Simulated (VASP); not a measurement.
# TmB4 (P6/mmm) in VASP: further runs, part 2 of 2

VASP 6.6.1. Earlier steps stand in the parts before.

**3. Single point, PBE**

Contents of INCAR:

```
SYSTEM = TmB4
  ALGO = Normal
  EDIFF = 1E-6
  ENCUT = 500
  GGA = PE
  GGA_COMPAT = .FALSE.
  ISIF = 2
  ISMEAR = 0
  LASPH = .TRUE.
  LCHARG = .FALSE.
  LMAXMIX = 6
  LREAL = .FALSE.
  LWAVE = .FALSE.
  NBANDS = 18
  NELM = 200
  PREC = Accurate
  SIGMA = 0.2
```

Contents of KPOINTS:

```
k-points
0
G
  5 5 3
  0 0 0
```

Contents of POSCAR:

```
TmB4
1.0
    3.5520876416      0.0000000000      0.0000000000
   -1.7760438208      3.0761981341      0.0000000000
    0.0000000000      0.0000000000      4.8604577518
Tm B
1 4
Direct
    0.0000000000      0.0000000000      0.5000000000
    0.5000000000      0.0000000000      0.0000000000
    0.0000000000      0.5000000000      0.0000000000
    0.5000000000      0.5000000000      0.0000000000
    0.0000000000      0.0000000000      0.0000000000
```

Potentials or basis: VASP PAW PBE potentials, release 64 (Tm_3, B), 4f in core.

Started as:

```sh
> cat potpaw_PBE.64/Tm_3/POTCAR potpaw_PBE.64/B/POTCAR > POTCAR
> mpirun -np 1 vasp_std > vasp.out
```

OUTCAR:

```text
SYSTEM = TmB4
   EDIFF = 1E-6
   ENCUT = 500
   GGA = PE
   ISIF = 2
   ISMEAR = 0
   LASPH = .TRUE.
   LREAL = .FALSE.
   NELM = 200
   PREC = Accurate

 ion  position               nearest neighbor table
   1  0.000  0.000  0.500-   5 2.43   5 2.43
   2  0.500  0.000  0.000-   5 1.78   5 1.78   3 1.78   4 1.78   4 1.78   3 1.78
   3  0.000  0.500  0.000-   4 1.78   4 1.78   5 1.78   5 1.78   2 1.78   2 1.78
   4  0.500  0.500  0.000-   3 1.78   3 1.78   5 1.78   2 1.78   2 1.78   5 1.78
   5  0.000  0.000  0.000-   2 1.78   2 1.78   4 1.78   3 1.78   3 1.78   4 1.78   1 2.43   1 2.43

  LATTYP: Found a hexagonal cell.
 ALAT       =     3.5520876416
 C/A-ratio  =     1.3683383526

  Lattice vectors:

 A1 = (   3.5520876416,   0.0000000000,   0.0000000000)
 A2 = (  -1.7760438208,   3.0761981341,   0.0000000000)
 A3 = (   0.0000000000,   0.0000000000,   4.8604577518)

Analysis of symmetry for initial positions (statically):
=====================================================================
 Subroutine PRICEL returns:
 Original cell was already a primitive cell.

 Routine SETGRP: Setting up the symmetry group for a
[... 163 lines left out ...]
 cond. band min:       6.2582438155   @ k =   0.4000   0.2000   0.0000
 fundamental gap:      0.0264908826
 Fermi energy:         6.2463124608

 k-point     1 :       0.0000    0.0000    0.0000
  band No.  band energies     occupation
      1     -19.3879      2.00000
      2     -19.0387      2.00000
      3     -19.0387      2.00000
      4     -10.2569      2.00000
      5      -1.8443      2.00000
      6      -1.8443      2.00000
[... 187 lines left out ...]
      5      -6.9404      2.00000
      6      -4.9138      2.00000
[... 10 lines left out ...]
     17      12.9753      0.00000
     18      13.7885      0.00000

------------------------ aborting loop because EDIFF is reached ----------------------------------------

  FORCE on cell =-STRESS in cart. coord.  units (eV):
  Direction    XX          YY          ZZ          XY          YZ          ZX
  --------------------------------------------------------------------------------------
  -------------------------------------------------------------------------------------
  Total        0.0615355      0.0615355      0.1429808      0.0000000      0.0000000      0.0000000
  in kB        1.8563562      1.8563562      4.3133337      0.0000000      0.0000000      0.0000000
  external PRESSURE =       2.6753487 kB  Pullay stress =       0.0000000 kB

 VOLUME and BASIS-vectors are now :
 -----------------------------------------------------------------------------
  energy-cutoff  :      500.00
  volume of cell :       53.11
      direct lattice vectors                 reciprocal lattice vectors
     3.552087642  0.000000000  0.000000000     0.281524585  0.162538295  0.000000000
    -1.776043821  3.076198134  0.000000000     0.000000000  0.325076590  0.000000000
     0.000000000  0.000000000  4.860457752     0.000000000  0.000000000  0.205741939

 POSITION                                       TOTAL-FORCE (eV/Angst)
 -----------------------------------------------------------------------------------
      0.00000      0.00000      2.43023        -0.000000      0.000000      0.000000
      1.77604      0.00000      0.00000         0.000000      0.000000      0.000000
     -0.88802      1.53810      0.00000         0.000000      0.000000      0.000000
      0.88802      1.53810      0.00000        -0.000000      0.000000      0.000000
      0.00000      0.00000      0.00000        -0.000000      0.000000      0.000000
 -----------------------------------------------------------------------------------
    total drift:                               -0.000000      0.000000     -0.000000

  FREE ENERGIE OF THE ION-ELECTRON SYSTEM (eV)
  ---------------------------------------------------
  free  energy   TOTEN  =       -29.0705263219 eV

  energy  without entropy=      -29.0405035280  energy(sigma->0) =      -29.05551492
```

OSZICAR:

```text
N       E                     dE             d eps       ncg     rms          rms(c)
DAV:   1     0.962074812828E+02    0.96207E+02   -0.87923E+03   360   0.106E+03
DAV:   2    -0.218031046756E+02   -0.11801E+03   -0.11388E+03   400   0.302E+02
DAV:   3    -0.316968167906E+02   -0.98937E+01   -0.90717E+01   576   0.627E+01
DAV:   4    -0.320819528181E+02   -0.38514E+00   -0.38249E+00   534   0.111E+01
DAV:   5    -0.320851992860E+02   -0.32465E-02   -0.32435E-02   544   0.852E-01    0.169E+01
DAV:   6    -0.291150731256E+02    0.29701E+01   -0.17874E+01   582   0.144E+01    0.151E+01
DAV:   7    -0.290736433942E+02    0.41430E-01   -0.72492E-01   540   0.432E+00    0.945E+00
DAV:   8    -0.290710365837E+02    0.26068E-02   -0.53613E-02   470   0.146E+00    0.438E-01
DAV:   9    -0.290705650599E+02    0.47152E-03   -0.37215E-03   508   0.401E-01    0.777E-02
DAV:  10    -0.290705451365E+02    0.19923E-04   -0.50084E-04   512   0.149E-01    0.429E-02
DAV:  11    -0.290705263661E+02    0.18770E-04   -0.65126E-05   534   0.520E-02    0.170E-02
DAV:  12    -0.290705262191E+02    0.14700E-06   -0.10297E-05   484   0.171E-02    0.367E-03
DAV:  13    -0.290705263219E+02   -0.10280E-06   -0.56188E-07   258   0.561E-03
   1 F= -.29070526E+02 E0= -.29055515E+02  d E =-.300228E-01
```

stdout:

```text
POSCAR found type information on POSCAR TmB
 POSCAR found :  2 types and       5 ions
 scaLAPACK will be used
 LDA part: xc-table for (Slater+PW92), standard interpolation
 POSCAR, INCAR and KPOINTS ok, starting setup
 FFT: planning ... GRIDC
 FFT: planning ... GRID_SOFT
 FFT: planning ... GRID
 WAVECAR not read
 entering main loop
```

Wall time 23 s (1 thread of AMD EPYC 7R43 (Zen 3), shared host); peak memory 0.13 GiB.

Results:

| Item | Value |
| --- | --- |
| Free energy | -29.0705 eV |
| Pressure | 0.3 GPa |
| Band gap on the k mesh | zero (an odd number of electrons rules out a gap without spin polarisation) |

Levels at points of the mesh, in eV from the Fermi level:
```
           k point  band 9  band 10  band 11  band 12  band 13  band 14
(0.00, 0.00, 0.00)   -3.44    -0.49    -0.45    -0.45     3.25     3.25
```

Caveat: the k points lie up to 0.43 Å⁻¹ apart, too coarse for converged energies and pressures of a metal; spin-orbit coupling is left out, which moves the levels of the heavy elements; the 4f electrons are frozen in the core, so they carry no moment and show no levels.

**4. Single point, PBE**

This run uses another cell than the first one, of 19.36 Å³/atom.

Contents of INCAR:

```
SYSTEM = TmB4
PREC = Accurate ; ENCUT = 500
EDIFF = 1E-6 ; ISMEAR = 0
SIGMA = 0.2 ; LREAL = .False.
LASPH = .True. ; NELM = 200
ALGO = Normal ; ISIF = 2
LWAVE = .False. ; LCHARG = .True.
GGA = PE ; LELF = .True.
LVHAR = .True. ; NBANDS = 18
GGA_COMPAT = .False. ; LMAXMIX = 6
```

Contents of KPOINTS:

```
Automatic mesh
0
Gamma
  5 5 3
  0 0 0
```

Contents of POSCAR:

```
TmB4
1.0
    4.7224724946      0.0000000036      0.0000000000
   -2.3612362504      4.0897811471      0.0000000000
    0.0000000000      0.0000000000      5.0126695937
Tm B
1 4
Direct
    0.0000000000      0.0000000000      0.0000000000
    0.0000000000      0.0000000000      0.5000000000
    0.5000000000      0.0000000000      0.0000000000
    0.0000000000      0.5000000000      0.0000000000
    0.5000000000      0.5000000000      0.0000000000
```

Started as:

```sh
> cat potpaw_PBE.64/Tm_3/POTCAR potpaw_PBE.64/B/POTCAR > POTCAR
> mpirun -np 1 vasp_std > vasp.out
```

Run time: 45 s. Hardware: 1 thread of AMD EPYC 7R43 (Zen 3), shared host; peak memory 0.18 GiB.

It converged, with:

```yaml
Free_energy: -19.5500 eV
Pressure: 0.9 GPa
Band_gap_on_the_k_mesh: zero (an odd number of electrons rules out a gap without spin polarisation)
```

Stress tensor (GPa, compression positive):
```
1.24 0.00 0.00
0.00 1.24 0.00
0.00 0.00 0.36
```

Levels at points of the mesh, in eV from the Fermi level:
```csv
k point,band 8,band 9,band 10,band 11,band 12,band 13
"(0.00, 0.00, 0.00)",-2.85,-1.15,0.15,0.15,2.38,2.38
```

Caveat: the k points lie up to 0.42 Å⁻¹ apart, too coarse for converged energies and pressures of a metal; spin-orbit coupling is left out, which moves the levels of the heavy elements; the 4f electrons are frozen in the core, so they carry no moment and show no levels. Spin polarisation is off, so any magnetic state and its effect on volume and gap are missing.

**5. The runs side by side**

| cell | gap on the mesh (eV) | pressure (GPa) |
| --- | --- | --- |
| a = 3.558, b = 3.558, c = 4.847 Å, angles 90.0, 90.0, 120.0°, 5 atoms, atomic positions A | none | 0.0 |
| a = 3.552, b = 3.552, c = 4.860 Å, angles 90.0, 90.0, 120.0°, 5 atoms, atomic positions A | none | 0.3 |
| a = 4.722, b = 4.722, c = 5.013 Å, angles 90.0, 90.0, 120.0°, 5 atoms, atomic positions B | none | 0.9 |

Alike in all rows: task single point; level PBE; potentials or basis VASP PAW PBE potentials, release 64 (Tm_3, B), 4f in core; no spin polarisation; k mesh 5 × 5 × 3; cutoff (eV) 500; smearing gaussian 0.2 eV.

Caveats: all runs use coarse meshes; spin-orbit coupling is left out, which moves the levels of the heavy elements; the 4f electrons are frozen in the core, so they carry no moment and show no levels.

Absolute energies hang on the potentials; compare differences alone.
